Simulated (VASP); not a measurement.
Computed with LDA (Ceperley-Alder, Perdew-Zunger), VASP's LDA PAW potentials (set 64) (plane waves; VASP).

A VASP calculation is set up with these files.

**INCAR**
```
SYSTEM = HgTe
PREC = Accurate; ENCUT = 500; LREAL = .False.
LASPH = .True.
EDIFF = 1E-6; NELM = 100; ALGO = Normal
LMAXMIX = 6
ISMEAR = 1; SIGMA = 0.1
IBRION = 2; NSW = 40; ISIF = 3
EDIFFG = -0.02; PSTRESS = 100
LWAVE = .False.; LCHARG = .False.
```

POSCAR:
```
HgTe
1
    0.0000000000     3.0708529077     3.0708529077
    3.0708529077     0.0000000000     3.0708529077
    3.0708529077     3.0708529077    -0.0000000000
Hg Te
1 1
Direct
  1.0000000000   1.0000000000   1.0000000000
  0.2500000000   0.2500000000   0.2500000000
```

### KPOINTS
```
Automatic mesh
0
Gamma
10 10 10
0 0 0
```

POTCAR, in this order: Hg Te (LDA.64 set). Program: vasp_std.

Output

### OUTCAR
```
 ion  position               nearest neighbor table
   1  0.000  0.000  0.000-   2 2.66   2 2.66   2 2.66   2 2.66
   2  0.250  0.250  0.250-   1 2.66   1 2.66   1 2.66   1 2.66
  LATTYP: Found a face centered cubic cell.
 ALAT       =     6.1417058154
 Subroutine PRICEL returns:
 Original cell was already a primitive cell.
 Subroutine GETGRP returns: Found 24 space group operations
The static configuration has the point symmetry T_d .
The dynamic configuration has the point symmetry T_d .
 Subroutine INISYM returns: Found 24 space group operations
 Subroutine IBZKPT returns following result:
 Found     47 irreducible k-points:

 Following reciprocal coordinates:
            Coordinates               Weight
  0.000000  0.000000  0.000000      1.000000
  0.100000  0.000000  0.000000      8.000000
  0.200000  0.000000  0.000000      8.000000
  0.300000  0.000000  0.000000      8.000000
  0.400000  0.000000  0.000000      8.000000
  0.500000  0.000000  0.000000      4.000000
  0.100000  0.100000  0.000000      6.000000
  0.200000  0.100000  0.000000     24.000000
  0.300000  0.100000  0.000000     24.000000
  0.400000  0.100000  0.000000     24.000000
  0.500000  0.100000  0.000000     24.000000
 -0.400000  0.100000  0.000000     24.000000
 -0.300000  0.100000  0.000000     24.000000
 -0.200000  0.100000  0.000000     24.000000
 -0.100000  0.100000  0.000000     12.000000
  0.200000  0.200000  0.000000      6.000000
  0.300000  0.200000  0.000000     24.000000
  0.400000  0.200000  0.000000     24.000000
  0.500000  0.200000  0.000000     24.000000
 -0.400000  0.200000  0.000000     24.000000
 -0.300000  0.200000  0.000000     24.000000
 -0.200000  0.200000  0.000000     12.000000
  0.300000  0.300000  0.000000      6.000000
  0.400000  0.300000  0.000000     24.000000
  0.500000  0.300000  0.000000     24.000000
 -0.400000  0.300000  0.000000     24.000000
 -0.300000  0.300000  0.000000     12.000000
  0.400000  0.400000  0.000000      6.000000
  0.500000  0.400000  0.000000     24.000000
 -0.400000  0.400000  0.000000     12.000000
  0.500000  0.500000  0.000000      3.000000
  0.300000  0.200000  0.100000     24.000000
  0.400000  0.200000  0.100000     48.000000
  0.500000  0.200000  0.100000     48.000000
 -0.400000  0.200000  0.100000     24.000000
  0.400000  0.300000  0.100000     24.000000
  0.500000  0.300000  0.100000     48.000000
 -0.400000  0.300000  0.100000     48.000000
 -0.300000  0.300000  0.100000     48.000000
 -0.200000  0.300000  0.100000     24.000000
   k-points           NKPTS =     47   k-points in BZ     NKDIM =     47   number of bands    NBANDS=     13
   number of dos      NEDOS =    301   number of ions     NIONS =      2
   total plane-waves  NPLWV =  32768
   dimension x,y,z NGX =    32 NGY =   32 NGZ =   32
   dimension x,y,z NGXF=    64 NGYF=   64 NGZF=   64
   ions per type =               1   1
   PREC   = accura    normal or accurate (medium, high low for compatibility)
   ISTART =      0    job   : 0-new  1-cont  2-samecut
   ICHARG =      2    charge: 1-file 2-atom 10-const
   ISPIN  =      1    spin polarized calculation?
   LNONCOLLINEAR =      F non collinear calculations
   LSORBIT =      F    spin-orbit coupling
   INIWAV =      1    electr: 0-lowe 1-rand  2-diag
   ENCUT  =  500.0 eV  36.75 Ry    6.06 a.u.   7.92  7.92  7.92*2*pi/ulx,y,z
   NELM   =    100;   NELMIN=  2; NELMDL= -5     # of ELM steps
   EDIFF  = 0.1E-05   stopping-criterion for ELM
   LREAL  =      F    real-space projection
   NLSPLINE    = F    spline interpolate recip. space projectors
   LMAXMIX     =    6 max onsite mixed and CHGCAR
...
```

### OSZICAR
```
       N       E                     dE             d eps       ncg     rms          rms(c)
DAV:   1     0.108156591247E+03    0.10816E+03   -0.83037E+03  1238   0.118E+03
DAV:   2    -0.826214722088E+00   -0.10898E+03   -0.10384E+03  1312   0.275E+02
DAV:   3    -0.502210442086E+01   -0.41959E+01   -0.41773E+01  1512   0.556E+01
DAV:   4    -0.506102110496E+01   -0.38917E-01   -0.38910E-01  1619   0.507E+00
DAV:   5    -0.506121452647E+01   -0.19342E-03   -0.19342E-03  1507   0.280E-01    0.112E+01
DAV:   6    -0.481541875744E+01    0.24580E+00   -0.56179E-01  1397   0.121E+01    0.831E+00
DAV:   7    -0.479514883176E+01    0.20270E-01   -0.14733E-01  1375   0.330E+00    0.238E+00
DAV:   8    -0.479189233229E+01    0.32565E-02   -0.18998E-02  1277   0.200E+00    0.753E-01
DAV:   9    -0.479158369985E+01    0.30863E-03   -0.10887E-03  1357   0.393E-01    0.216E-01
DAV:  10    -0.479156705918E+01    0.16641E-04   -0.91380E-05  1528   0.942E-02    0.607E-02
DAV:  11    -0.479156851927E+01   -0.14601E-05   -0.25616E-05  1357   0.638E-02    0.387E-02
DAV:  12    -0.479156707491E+01    0.14444E-05   -0.46311E-06  1267   0.286E-02    0.123E-02
DAV:  13    -0.479156708736E+01   -0.12454E-07   -0.79704E-07   661   0.609E-03
   1 F= -.11766657E+01 E0= -.11766811E+01  d E =-.117667E+01
```

**OUTCAR**
```
------------------------ aborting loop because EDIFF is reached ----------------------------------------
  FORCE on cell =-STRESS in cart. coord.  units (eV):
  Direction    XX          YY          ZZ          XY          YZ          ZX
  --------------------------------------------------------------------------------------
  Total        3.6137573      3.6137573      3.6137573      0.0000000     -0.0000000      0.0000000
  in kB       99.9683503     99.9683503     99.9683503      0.0000000     -0.0000000      0.0000000
  external PRESSURE =      -0.0316497 kB  Pullay stress =     100.0000000 kB
  volume of cell :       57.92
      direct lattice vectors                 reciprocal lattice vectors
     0.000000000  3.070852908  3.070852908    -0.162821215  0.162821215  0.162821215
     3.070852908  0.000000000  3.070852908     0.162821215 -0.162821215  0.162821215
     3.070852908  3.070852908  0.000000000     0.162821215  0.162821215 -0.162821215
 POSITION                                       TOTAL-FORCE (eV/Angst)
 -----------------------------------------------------------------------------------
      0.00000      0.00000      0.00000         0.000000      0.000000      0.000000
      1.53543      1.53543      1.53543        -0.000000     -0.000000     -0.000000
 -----------------------------------------------------------------------------------
    total drift:                               -0.000000     -0.000000     -0.000000
  FREE ENERGIE OF THE ION-ELECTRON SYSTEM (eV)
  ---------------------------------------------------
  free  energy   TOTEN  =        -4.7915670874 eV

  energy  without entropy=       -4.7916134879  energy(sigma->0) =       -4.79158255
  enthalpy is  TOTEN    =        -1.1766656819 eV   P V=        3.6149014054

 reached required accuracy - stopping structural energy minimisation
```
(Selected blocks of OUTCAR.)

The compound is HgTe in the zinc blende structure. It was relaxed first under an external pressure of 10 GPa. Zinc blende isn't the stable phase of HgTe at this pressure; the cell's symmetry holds it in the calculation.
